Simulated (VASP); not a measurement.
```
EuPd
1.0
    1.92593    -5.31487     0.00000
    1.92593     5.31487     0.00000
    0.00000     0.00000     4.34154
Eu Pd
2 2
Direct
  0.86108   0.13892   0.75000
  0.13892   0.86108   0.25000
  0.58130   0.41870   0.75000
  0.41870   0.58130   0.25000
```

Method: PBEsol GGA, VASP's PBE PAW potentials (set 64) (plane waves; VASP 6.6.1). Numerical set-up: 400 eV cut-off, 7×7×6 Γ-centred mesh, tetrahedra with Blöchl corrections, potentials Eu_2 Pd.

The 4f electrons are frozen in the core of the lanthanide potential, so the 4f levels and their magnetism are missing from this metal.

### Question
The job: EuPd (space group Cmcm), 4 atoms, PBEsol, static run, 400 eV, 7×7×6 Γ-centred mesh. Roughly how much core time does it take on a busy server core?

### Answer
About 2 core-minutes (one run on a shared machine, a rough figure). It had 64 irreducible k-points, 22 bands, up to 1636 plane waves and 16 electronic steps.

The structure comes from a computed database's EuPd entry (Cmcm); how it stands against other phases isn't given here. It was relaxed first, which changed the volume by -11 %.
